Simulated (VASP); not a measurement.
Output of a VASP run:

OSZICAR:
```
       N       E                     dE             d eps       ncg     rms          rms(c)
DAV:   1    -0.660314403388E+01   -0.66031E+01   -0.36438E-01   560   0.494E+00    0.857E-01
DAV:   2    -0.660486706271E+01   -0.17230E-02   -0.30760E-02   574   0.101E+00    0.488E-01
DAV:   3    -0.660330750549E+01    0.15596E-02   -0.30070E-03   678   0.440E-01    0.250E-01
DAV:   4    -0.660305417365E+01    0.25333E-03   -0.72649E-04   580   0.196E-01    0.145E-01
DAV:   5    -0.660300216333E+01    0.52010E-04   -0.94903E-05   622   0.742E-02    0.877E-02
DAV:   6    -0.660297839319E+01    0.23770E-04   -0.11872E-05   602   0.317E-02    0.499E-02
DAV:   7    -0.660296985475E+01    0.85384E-05   -0.46482E-06   590   0.182E-02    0.276E-02
DAV:   8    -0.660296717048E+01    0.26843E-05   -0.16976E-06   548   0.106E-02    0.154E-02
DAV:   9    -0.660296644910E+01    0.72138E-06   -0.60581E-07   280   0.649E-03
   1 F= -.66029664E+01 E0= -.66029664E+01  d E =-.261105E-19
```

**OUTCAR**
```
------------------------ aborting loop because EDIFF is reached ----------------------------------------
  FORCE on cell =-STRESS in cart. coord.  units (eV):
  Direction    XX          YY          ZZ          XY          YZ          ZX
  --------------------------------------------------------------------------------------
  Total        0.4612300      0.4612300      0.4612300     -0.0000000      0.0000000      0.0000000
  in kB       11.8545715     11.8545715     11.8545715     -0.0000000      0.0000000      0.0000000
  external PRESSURE =      11.8545715 kB  Pullay stress =       0.0000000 kB
  volume of cell :       62.34
      direct lattice vectors                 reciprocal lattice vectors
     3.965038634  0.000000000  0.000000000     0.252204352  0.000000000  0.000000000
     0.000000000  3.965038634  0.000000000     0.000000000  0.252204352  0.000000000
     0.000000000  0.000000000  3.965038634     0.000000000  0.000000000  0.252204352
  FREE ENERGIE OF THE ION-ELECTRON SYSTEM (eV)
  ---------------------------------------------------
  free  energy   TOTEN  =        -6.6029664491 eV

  energy  without entropy=       -6.6029664491  energy(sigma->0) =       -6.60296645

  exchange ACFDT corr.  =         0.00000000  see jH, gK, PRB 81, 115126
```
(Selected blocks of OUTCAR.)

### POSCAR
```
TlBr
1
    3.9650386342     0.0000000000     0.0000000000
    0.0000000000     3.9650386342     0.0000000000
    0.0000000000     0.0000000000     3.9650386342
Tl Br
1 1
Direct
  0.0000000000   0.0000000000   0.0000000000
  0.5000000000   0.5000000000   0.5000000000
```

### Question
Write an INCAR and KPOINTS that could have produced this output.

### Answer
One answer among several that fit: the input of the run itself, HSE06 screened hybrid, plane waves, VASP's PBE PAW potentials (set 64).

### INCAR
```
SYSTEM = TlBr
PREC = Accurate
ENCUT = 520
EDIFF = 1E-6
NELM = 60
ALGO = Normal
LREAL = .FALSE.
LASPH = .TRUE.
ISMEAR = 0
SIGMA = 0.05
GGA = PE
HFSCREEN = 0.2
AEXX = 0.25
LHFCALC = .TRUE.
PRECFOCK = Fast
ISYM = 3
LMAXMIX = 4
LWAVE = .FALSE.
LCHARG = .FALSE.
ISIF = 2
```

**KPOINTS**
```
Automatic mesh
0
Gamma
6 6 6
0 0 0
```

POTCAR, in this order: Tl_d Br (PBE.64 set). Program: vasp_std. Read from the step before: WAVECAR.

The compound is TlBr in the CsCl type structure. This cell is one point of a volume scan, at 0.94 of the reference volume. The cell's shape comes from a PBE relaxation.
